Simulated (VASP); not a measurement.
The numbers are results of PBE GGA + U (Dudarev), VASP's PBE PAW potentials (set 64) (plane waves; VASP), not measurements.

VASP input:

**INCAR**
```
ALGO  =  Normal
EDIFF  =  1E-6
ENCUT  =  400
GGA  =  PE
ISIF  =  2
ISMEAR  =  1
ISPIN  =  2
LASPH  =  T
LCHARG  =  F
LDAU  =  T
LDAUJ  =  0 0
LDAUL  =  -1 2
LDAUPRINT  =  1
LDAUTYPE  =  2
LDAUU  =  0 2.0
LMAXMIX  =  4
LORBIT  =  10
LREAL  =  F
LWAVE  =  F
NELM  =  100
PREC  =  Accurate
SIGMA  =  0.1
SYSTEM  =  GaFe3
```

### KPOINTS
```
Automatic mesh
0
Gamma
8 8 8
0 0 0
```

### POSCAR
```
GaFe3
1
    0.0000000000     2.8915950000     2.8915950000
    2.8915950000     0.0000000000     2.8915950000
    2.8915950000     2.8915950000     0.0000000000
Ga Fe
1 3
Direct
  0.0000000000   0.0000000000   0.0000000000
  0.5000000000   0.5000000000   0.5000000000
  0.7500000000   0.7500000000   0.7500000000
  0.2500000000   0.2500000000   0.2500000000
```

POTCAR, in this order: Ga_d Fe (PBE.64 set). Program: vasp_std. The INCAR's line for the spin-polarised start is left out here.

The run wrote:

File OSZICAR:
```
       N       E                     dE             d eps       ncg     rms          rms(c)
DAV:   1     0.238671268658E+03    0.23867E+03   -0.14516E+04  3108   0.200E+03
DAV:   2    -0.191678586422E+01   -0.24059E+03   -0.23160E+03  2901   0.417E+02
DAV:   3    -0.243557582451E+02   -0.22439E+02   -0.21154E+02  3211   0.135E+02
DAV:   4    -0.250290557278E+02   -0.67330E+00   -0.66476E+00  3322   0.257E+01
DAV:   5    -0.250443023331E+02   -0.15247E-01   -0.15223E-01  3686   0.365E+00    0.189E+01
DAV:   6    -0.238312521834E+02    0.12131E+01   -0.38326E+01  3538   0.775E+01    0.139E+01
DAV:   7    -0.230750890724E+02    0.75616E+00   -0.67829E+00  3345   0.504E+01    0.860E+00
DAV:   8    -0.232099870234E+02   -0.13490E+00   -0.23994E+00  3776   0.307E+01    0.722E+00
DAV:   9    -0.230931062959E+02    0.11688E+00   -0.55353E-01  3877   0.178E+01    0.322E+00
DAV:  10    -0.230688890205E+02    0.24217E-01   -0.18211E-01  4033   0.480E+00    0.152E+00
DAV:  11    -0.230713432655E+02   -0.24542E-02   -0.35654E-02  3779   0.222E+00    0.447E-01
DAV:  12    -0.230723067597E+02   -0.96349E-03   -0.33703E-03  3228   0.912E-01    0.130E-01
DAV:  13    -0.230724294342E+02   -0.12267E-03   -0.44488E-04  3567   0.234E-01    0.687E-02
DAV:  14    -0.230725220532E+02   -0.92619E-04   -0.11911E-04  4138   0.110E-01    0.509E-02
DAV:  15    -0.230725624430E+02   -0.40390E-04   -0.89126E-05  3873   0.138E-01    0.272E-02
DAV:  16    -0.230725682363E+02   -0.57933E-05   -0.19025E-05  3453   0.415E-02    0.187E-02
DAV:  17    -0.230725721330E+02   -0.38967E-05   -0.24984E-05  4156   0.837E-02    0.536E-03
DAV:  18    -0.230725725688E+02   -0.43579E-06   -0.25920E-06  2160   0.146E-02
   1 F= -.23072573E+02 E0= -.23070352E+02  d E =-.666100E-02  mag=     7.7733
```

### OUTCAR
```
------------------------ aborting loop because EDIFF is reached ----------------------------------------
  FORCE on cell =-STRESS in cart. coord.  units (eV):
  Direction    XX          YY          ZZ          XY          YZ          ZX
  --------------------------------------------------------------------------------------
  Total        1.8820219      1.8820219      1.8820219     -0.0000000     -0.0000000     -0.0000000
  in kB       62.3580995     62.3580995     62.3580995     -0.0000000     -0.0000000     -0.0000000
  external PRESSURE =      62.3580995 kB  Pullay stress =       0.0000000 kB
  volume of cell :       48.36
      direct lattice vectors                 reciprocal lattice vectors
     0.000000000  2.891595000  2.891595000    -0.172914948  0.172914948  0.172914948
     2.891595000  0.000000000  2.891595000     0.172914948 -0.172914948  0.172914948
     2.891595000  2.891595000  0.000000000     0.172914948  0.172914948 -0.172914948
 POSITION                                       TOTAL-FORCE (eV/Angst)
 -----------------------------------------------------------------------------------
      0.00000      0.00000      0.00000        -0.000000      0.000000     -0.000000
      2.89160      2.89160      2.89160        -0.000000      0.000000     -0.000000
      4.33739      4.33739      4.33739         0.000000     -0.000000      0.000000
      1.44580      1.44580      1.44580        -0.000000      0.000000     -0.000000
 -----------------------------------------------------------------------------------
    total drift:                                0.000000      0.000000      0.000000
  FREE ENERGIE OF THE ION-ELECTRON SYSTEM (eV)
  ---------------------------------------------------
  free  energy   TOTEN  =       -23.0725725688 eV

  energy  without entropy=      -23.0659115672  energy(sigma->0) =      -23.07035223

 total charge

# of ion       s       p       d       tot
------------------------------------------
    1        0.873   0.951  10.023  11.847
    2        0.456   0.484   6.300   7.240
    3        0.431   0.516   6.264   7.211
    4        0.431   0.516   6.264   7.211
--------------------------------------------------
tot          2.192   2.466  28.851  33.509

 magnetization (x)

# of ion       s       p       d       tot
------------------------------------------
    1       -0.021  -0.119  -0.003  -0.144
    2       -0.021  -0.037   2.690   2.632
    3        0.006  -0.035   2.738   2.709
    4        0.006  -0.035   2.738   2.709
--------------------------------------------------
tot         -0.031  -0.226   8.164   7.907
```
(Selected blocks of OUTCAR.)

The run has a spin-polarised start.

The structure comes from a computed database's GaFe3 entry (Fm-3m); how it stands against other phases isn't given here. The cell was not relaxed at this level. The run is one of a series of settings (LDAU = .TRUE., LDAUJ = 0 0, LDAUL = -1 2, LDAUTYPE = 2, LDAUU = 0 2.0 against the base run), some of them coarse on purpose.
